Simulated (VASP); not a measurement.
Method: LDA (Ceperley-Alder, Perdew-Zunger), VASP's LDA PAW potentials (set 64) (plane waves; VASP 6.6.1).

Input for VASP

### KPOINTS
```
Automatic
0
gamma
5 5 7
0 0 0
```

INCAR:
```
ALGO=Normal
EDIFF=1E-6
EDIFFG=-0.02
ENCUT=620
IBRION=2
ISIF=3
ISMEAR=0
LASPH=.TRUE.
LCHARG=.FALSE.
LMAXMIX=4
LREAL=.FALSE.
LWAVE=.FALSE.
NELM=100
NSW=40
PREC=Accurate
PSTRESS=50
SIGMA=0.05
SYSTEM=ZnF2
```

POSCAR:
```
ZnF2
1
    4.5690278000     0.0000000000     0.0000000000
    0.0000000000     4.5690278000     0.0000000000
    0.0000000000     0.0000000000     3.0715629075
Zn F
2 4
Direct
  0.0000000000   0.0000000000   0.0000000000
  0.5000000000   0.5000000000   0.5000000000
  0.3023684435   0.3023684435   0.0000000000
  0.8023684435   0.1976315565   0.5000000000
  0.1976315565   0.8023684435   0.5000000000
  0.6976315565   0.6976315565   0.0000000000
```

POTCAR, in this order: Zn F (LDA.64 set). Program: vasp_std.

The run wrote:

**OSZICAR**
```
       N       E                     dE             d eps       ncg     rms          rms(c)
DAV:   1     0.651226996771E+03    0.65123E+03   -0.30787E+04  1488   0.265E+03
DAV:   2     0.443032566191E+02   -0.60692E+03   -0.58226E+03  1635   0.603E+02
DAV:   3    -0.276252907587E+02   -0.71929E+02   -0.71047E+02  1705   0.210E+02
DAV:   4    -0.294009480648E+02   -0.17757E+01   -0.17714E+01  1733   0.347E+01
DAV:   5    -0.294171541433E+02   -0.16206E-01   -0.16205E-01  1726   0.333E+00    0.169E+01
DAV:   6    -0.269903434045E+02    0.24268E+01   -0.71876E+00  2466   0.446E+01    0.109E+01
DAV:   7    -0.270487524913E+02   -0.58409E-01   -0.18469E+00  1523   0.102E+01    0.617E+00
DAV:   8    -0.270394026210E+02    0.93499E-02   -0.53815E-01  2293   0.150E+01    0.149E+00
DAV:   9    -0.269984504407E+02    0.40952E-01   -0.15024E-01  2500   0.124E+01    0.248E-01
DAV:  10    -0.270014445770E+02   -0.29941E-02   -0.42678E-02  2221   0.249E+00    0.197E-01
DAV:  11    -0.270008586880E+02    0.58589E-03   -0.38504E-03  2308   0.128E+00    0.372E-02
DAV:  12    -0.270009134914E+02   -0.54803E-04   -0.53741E-04  1607   0.216E-01    0.205E-02
DAV:  13    -0.270009043469E+02    0.91445E-05   -0.73898E-05  1782   0.267E-01    0.637E-03
DAV:  14    -0.270009050212E+02   -0.67436E-06   -0.51212E-06  1535   0.171E-02
   1 F= -.24999816E+02 E0= -.24999816E+02  d E =-.249998E+02
```

**OUTCAR**
```
------------------------ aborting loop because EDIFF is reached ----------------------------------------
  FORCE on cell =-STRESS in cart. coord.  units (eV):
  Direction    XX          YY          ZZ          XY          YZ          ZX
  --------------------------------------------------------------------------------------
  Total        2.0002464      2.0002464      2.0958055      0.0000000      0.0000000      0.0000000
  in kB       49.9789433     49.9789433     52.3666202      0.0000000      0.0000000      0.0000000
  external PRESSURE =       0.7748356 kB  Pullay stress =      50.0000000 kB
  volume of cell :       64.12
      direct lattice vectors                 reciprocal lattice vectors
     4.569027800  0.000000000  0.000000000     0.218864941  0.000000000  0.000000000
     0.000000000  4.569027800  0.000000000     0.000000000  0.218864941  0.000000000
     0.000000000  0.000000000  3.071562908     0.000000000  0.000000000  0.325567156
 POSITION                                       TOTAL-FORCE (eV/Angst)
 -----------------------------------------------------------------------------------
      0.00000      0.00000      0.00000         0.000000      0.000000     -0.000000
      2.28451      2.28451      1.53578         0.000000      0.000000     -0.000000
      1.38153      1.38153      0.00000         0.013107      0.013107      0.000000
      3.66604      0.90298      1.53578         0.013107     -0.013107     -0.000000
      0.90298      3.66604      1.53578        -0.013107      0.013107     -0.000000
      3.18750      3.18750      0.00000        -0.013107     -0.013107     -0.000000
 -----------------------------------------------------------------------------------
    total drift:                               -0.000000      0.000000      0.000000
  FREE ENERGIE OF THE ION-ELECTRON SYSTEM (eV)
  ---------------------------------------------------
  free  energy   TOTEN  =       -27.0009050212 eV

  energy  without entropy=      -27.0009050212  energy(sigma->0) =      -27.00090502
  enthalpy is  TOTEN    =       -24.9998158707 eV   P V=        2.0010891505

 reached required accuracy - stopping structural energy minimisation
```
(Selected blocks of OUTCAR.)

File OUTCAR:
```
 val. band max:       -0.6036223965   @ k =   0.0000   0.0000   0.0000

 cond. band min:       2.8191524237   @ k =   0.0000   0.0000   0.0000


 Fermi energy:        -0.3003639897

 k-point     1 :       0.0000    0.0000    0.0000
  band No.  band energies     occupation
      1     -22.8760      2.00000
      2     -21.8699      2.00000
      3     -21.8699      2.00000
      4     -21.8238      2.00000
      5      -7.7850      2.00000
      6      -6.7082      2.00000
      7      -5.9065      2.00000
      8      -5.7887      2.00000
      9      -5.7887      2.00000
     10      -4.6827      2.00000
     11      -4.6827      2.00000
     12      -4.5498      2.00000
     13      -3.9635      2.00000
     14      -3.8702      2.00000
     15      -3.8345      2.00000
     16      -3.8345      2.00000
     17      -3.7948      2.00000
     18      -3.2485      2.00000
     19      -3.1400      2.00000
     20      -2.5841      2.00000
     21      -2.5841      2.00000
     22      -2.4599      2.00000
     23      -2.1955      2.00000
     24      -1.0897      2.00000
     25      -1.0897      2.00000
     26      -0.6036      2.00000
     27       2.8192      0.00000
     28       8.7314      0.00000
     29       8.7314      0.00000
     30       9.0155      0.00000
     31      12.6417      0.00000

 k-point     2 :       0.2000    0.0000    0.0000
  band No.  band energies     occupation
      1     -22.7976      2.00000
      2     -22.0289      2.00000
      3     -21.8545      2.00000
      4     -21.7729      2.00000
      5      -7.5660      2.00000
      6      -6.6474      2.00000
      7      -5.7800      2.00000
      8      -5.7711      2.00000
      9      -5.7699      2.00000
     10      -5.0342      2.00000
     11      -4.9762      2.00000
     12      -4.5975      2.00000
     13      -4.0585      2.00000
     14      -4.0255      2.00000
     15      -3.7733      2.00000
     16      -3.6544      2.00000
     17      -3.6499      2.00000
...
```

The compound is ZnF2 in the rutile structure. It was relaxed first under an external pressure of 5 GPa.
